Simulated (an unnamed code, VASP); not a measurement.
# ZrTeSe: VASP beside the unnamed code, part 2 of 2

Wanted: the spread between two codes on one cell, functional and k mesh. Of the first pair: The structure shown is the start of the unnamed-code relaxation below; VASP solves that cell, so the two are compared at the walk's first step.

VASP 6.6.1 and the unnamed code.

So far. Step 3 (VASP: single point, PBEsol, start cell, pair 1): The run ends at a pressure of 0.02 GPa, with forces up to 0.019 eV/Å.

**5. The unnamed code: relaxation, PBEsol**

This run makes the geometry at which the two programs are then compared.

The structure compared here is the end of the unnamed-code relaxation.

This is the run of step 2 again, met here at its other cell.

**6. VASP: single point, PBEsol, relaxed cell, pair 2**

The same cell, functional, mesh and smearing now go to VASP, with its own data sets.

The input, INCAR:

```
SYSTEM = ZrTeSe
PREC = Accurate
ENCUT = 400
EDIFF = 1E-06
NELM = 120
ISMEAR = 0
SIGMA = 0.1
LREAL = .FALSE.
ALGO = Normal
GGA = PS
NBANDS = 18
LASPH = .TRUE.
LORBIT = 11
LWAVE = .FALSE.
LCHARG = .FALSE.
ISIF = 2
LDIPOL = .TRUE.
IDIPOL = 3
DIPOL = 0.5 0.5 0.332
LVHAR = .TRUE.
GGA_COMPAT = .FALSE.
NELMDL = -8
KPAR = 2
```

The input, POSCAR:

```
ZrTeSe
1.0
    3.8071202804      0.0000000000      0.0000000000
   -1.9035601402      3.2970628781      0.0000000000
    0.0000000000      0.0000000000     30.0000000000
Zr Se Te
1 1 1
Direct
    0.0000000000      0.0000000000      0.3367022529
    0.3333333333      0.6666666667      0.3863554457
    0.6666666667      0.3333333333      0.2736089680
```

The input, KPOINTS:

```
Automatic mesh
0
Gamma
12 12 1
0 0 0
```

PAW data sets: Zr_sv, Se and Te (PBE family, release 64).

Run with:

```console
mpirun -np 2 vasp_std
```

Numbers of over 12 decimals in the logs are rounded to 6 here.

What it wrote:

```text
[banner, memory and clock lines left out]
running    2 mpi-ranks, on    1 nodes
[...]
[... a notice as in an earlier step ...]

 LDA part: xc-table for (Slater+PW92), standard interpolation
 POSCAR, INCAR and KPOINTS ok, starting setup
[...]
entering main loop
       N       E                     dE             d eps       ncg     rms          rms(c)
DAV:   1     0.139833634987E+03    0.13983E+03   -0.88901E+03   892   0.783E+02
DAV:   2    -0.494572954217E+01   -0.14478E+03   -0.14171E+03   980   0.188E+02
DAV:   3    -0.201686688381E+02   -0.15223E+02   -0.15154E+02  1244   0.567E+01
DAV:   4    -0.209705335432E+02   -0.80186E+00   -0.79999E+00  1030   0.101E+01
[...]
DAV:  25    -0.197053374116E+02   -0.17593E-05   -0.25953E-08   646   0.458E-04    0.289E-04
DAV:  26    -0.197053397001E+02   -0.22885E-05   -0.46494E-08   658   0.567E-04    0.160E-04
DAV:  27    -0.197053400000E+02   -0.29989E-06   -0.42117E-09   596   0.245E-04
   1 F= -.19705340E+02 E0= -.19702327E+02  d E =-.602581E-02
```

From OUTCAR (step 6):

```text
  Total        0.0436604      0.0436604      0.0543456      0.0000000      0.0000000      0.0000000
  in kB        0.1857603      0.1857603      0.2312225      0.0000000      0.0000000      0.0000000
  external PRESSURE =       0.2009144 kB  Pullay stress =       0.0000000 kB

 POSITION                                       TOTAL-FORCE (eV/Angst)
 -----------------------------------------------------------------------------------
      0.00000      0.00000     10.10107        -0.000000     -0.000000     -0.001729
     -0.00000      2.19804     11.59066         0.000000     -0.000000      0.029631
      1.90356      1.09902      8.20827         0.000000      0.000000     -0.027902
 -----------------------------------------------------------------------------------
    total drift:                                0.000000     -0.000000      0.000067

  FREE ENERGIE OF THE ION-ELECTRON SYSTEM (eV)
  ---------------------------------------------------
  free  energy   TOTEN  =       -19.7053400000 eV

  energy  without entropy=      -19.6993141915  energy(sigma->0) =      -19.70232710

[... 1 part as in an earlier step ...]

[... 2 further parts left out ...]
[key lines of the parts left out:]
E-fermi :  -2.6108
```

The run ends at a pressure of 0.02 GPa, with forces up to 0.030 eV/Å.

**7. Differences**

What differs besides the data sets and the points named for the pairs above, as far as they apply: the data sets hold 44 valence electrons in the unnamed code (on its PAW soft_1 files) and 24 in VASP. Total energies have different zeros and are not compared.

The largest component of a force difference here is 27 meV/Å. Where the cell holds vacuum, a pressure given here is an average over it and none of the material.

**8. The unnamed code: relaxation, PBEsol**

The two programs are compared at the cell with which this relaxation starts, whose forces are those of its first step.

The structure compared here is the start of the unnamed-code relaxation; VASP solves that cell, so the two are compared at the walk's first step.

The input, input.yaml:

```yaml
crystal:
  lattice:
    - [3.8071202804, 0.0, 0.0]
    - [-1.9035601402, 3.2970628781, 0.0]
    - [0.0, 0.0, 30.0]
  atoms:
    - { symbol: Zr, position: [0.0, 0.0, 0.3367022529] }
    - { symbol: Se, position: [0.3333333333, 0.6666666667, 0.3863554457] }
    - { symbol: Te, position: [0.6666666667, 0.3333333333, 0.273608968] }
  periodic: [true, true, false]
kpoints:
  mp_grid: { grid: [12, 12, 1] }
hamiltonian:
  xc: pbesol
  pseudopotentials: { kind: paw, paw: { folder: soft_1 }, xc_functional: pbe }
scf:
  occupations: { method: methfessel_paxton, width: 0.2 }
output:
  forces: true
  stress: true
  eigenvalues: true
  write_density: true
  write_potential: true
  elf: true
  volumetric_format: npy
relax:
  adjacent_minimum: "off"
  f_tol: 0.001
  max_steps: 60
  cell: { stress_2d_tol: 0.002 }
```

Run with:

```console
dft run input.yaml --threads 4 --pin off --max-ram 16384MiB --backend cpu --events-out ev --progress --plain --runs-dir out
```

What it wrote:

```text
[...]
Crystal: 3 atoms, lattice volume = 376.569 Å³
Basis set: ecut = 420 eV, 7325 PW (Γ), exchange–correlation on 54×54×432 points (8 copies of the dense FFT grid, shifted against one another)
Bands: 27, of which v1, the nominal top of the filled ones, is band 22 counted from 1 (21 counted from 0)
Symmetry: 6 space group operations
[...]
k-points: 19 of 144 (time reversal used)
[...]
--- Relaxed structure (3 steps of the walk, 3 accepted, 1 SCFs on fresh bases) ---
[...]
cell:  # Å, volume = 376.6857 Å³
    - [3.807708, 0.0, 0]
    - [-1.903854, 3.297572, 0]
    - [0, 0, 30.0]
  atoms:
    - { symbol: Zr, position: [0, 0, 0.336697] }
    - { symbol: Se, position: [0.333333, 0.666667, 0.386355] }
    - { symbol: Te, position: [0.666667, 0.333333, 0.273614] }
[key lines of the parts left out:]
SCF converged after 7 iterations
Free energy (F): -16457.726340 eV
Fermi energy:    -4.943605 eV
P = ½ c Tr σ = 0.0015 N/m
```

Wall time 32 s (4 threads of Arm Neoverse V1, shared host); peak memory 0.78 GiB.

**9. VASP: single point, PBEsol, start cell, pair 3**

The same cell, functional, mesh and smearing now go to VASP, with its own data sets.

INCAR: that of step 6 with these lines changed.

```diff
@@ -5,4 +5,4 @@
 NELM = 120
-ISMEAR = 0
-SIGMA = 0.1
+ISMEAR = 1
+SIGMA = 0.2
 LREAL = .FALSE.
```

The input, POSCAR:

```
ZrTeSe
1.0
    3.8071200000      0.0000000000      0.0000000000
   -1.9035600000      3.2970630000      0.0000000000
    0.0000000000      0.0000000000     30.0000000000
Zr Se Te
1 1 1
Direct
    0.0000000000      0.0000000000      0.3367022667
    0.3333333333      0.6666666667      0.3863554333
    0.6666666667      0.3333333333      0.2736089667
```

KPOINTS is that of step 6.

Run with:

```console
mpirun -np 2 vasp_std
```

What it wrote:

```text
[... set-up lines as in an earlier step ...]
 entering main loop
       N       E                     dE             d eps       ncg     rms          rms(c)
DAV:   1     0.139837602218E+03    0.13984E+03   -0.88901E+03   892   0.783E+02
DAV:   2    -0.494524124550E+01   -0.14478E+03   -0.14171E+03   980   0.188E+02
DAV:   3    -0.201677016149E+02   -0.15222E+02   -0.15156E+02  1244   0.567E+01
DAV:   4    -0.209696049361E+02   -0.80190E+00   -0.80002E+00  1030   0.101E+01
[...]
DAV:  25    -0.197043914675E+02   -0.17564E-05   -0.26536E-08   638   0.461E-04    0.292E-04
DAV:  26    -0.197043937688E+02   -0.23014E-05   -0.46742E-08   658   0.569E-04    0.163E-04
DAV:  27    -0.197043940743E+02   -0.30550E-06   -0.43259E-09   596   0.252E-04
   1 F= -.19704394E+02 E0= -.19703467E+02  d E =-.278026E-02
```

From OUTCAR (step 9):

```text
  Total        0.0408544      0.0408544      0.0527883      0.0000000      0.0000000      0.0000000
  in kB        0.1738218      0.1738218      0.2245965      0.0000000      0.0000000      0.0000000
  external PRESSURE =       0.1907467 kB  Pullay stress =       0.0000000 kB

 POSITION                                       TOTAL-FORCE (eV/Angst)
 -----------------------------------------------------------------------------------
      0.00000      0.00000     10.10107         0.000000     -0.000000     -0.003611
     -0.00000      2.19804     11.59066         0.000000      0.000000      0.030225
      1.90356      1.09902      8.20827        -0.000000     -0.000000     -0.026614
 -----------------------------------------------------------------------------------
    total drift:                                0.000000     -0.000001      0.000067

  FREE ENERGIE OF THE ION-ELECTRON SYSTEM (eV)
  ---------------------------------------------------
  free  energy   TOTEN  =       -19.7043940743 eV

  energy  without entropy=      -19.7016138142  energy(sigma->0) =      -19.70346732

[... 1 part as in an earlier step ...]

[... 2 further parts left out ...]
[key lines of the parts left out:]
E-fermi :  -2.6061
```

The run ends at a pressure of 0.02 GPa, with forces up to 0.030 eV/Å.

**10. Comparison**

What differs besides the data sets and the points named for the pairs above, as far as they apply: the data sets hold 44 valence electrons in the unnamed code (on its PAW soft_1 files) and 24 in VASP. Total energies have different zeros and are not compared.

The largest component of a force difference here is 27 meV/Å. Where the cell holds vacuum, a pressure given here is an average over it and none of the material.

**11. Summary of results**

```yaml
r_m_s_force_difference_single_point_pbesol_start_cell_pair_1: 12 meV/Å
r_m_s_force_difference_single_point_pbesol_relaxed_cell_pair_2: 12 meV/Å
r_m_s_force_difference_single_point_pbesol_start_cell_pair_3: 12 meV/Å
```

The r.m.s. force difference is 12 meV/Å (single point, PBEsol, start cell, pair 1), at about the 12 meV/Å picked in this series as the mark of a large difference. The data sets hold unlike numbers of valence electrons (44 in the unnamed code and 24 in VASP), so part of the differences may come from the potentials. What causes the difference of the single point, PBEsol, start cell, pair 1 pair stays open here. What causes the difference of the single point, PBEsol, relaxed cell, pair 2 pair stays open here. What causes the difference of the single point, PBEsol, start cell, pair 3 pair stays open here. 1 further pair of this series is not shown here. How closely two codes agree says nothing of how well the functional describes the real material.

[Lines on the potential files, build, host, timing and source positions are cut from VASP's logs without a mark.]

[Logs are printed without paths, hosts, clocks, repeated set-up lines and the standing remarks that a program may print on its own settings, such as how far it seeks lower states.]

[Hosts, paths, dates, database ids (printed as entryN), source tags and the programs' standing remarks are cut or masked in the printed files.]

[VASP runs that did not converge can be left out without a line of their own.]
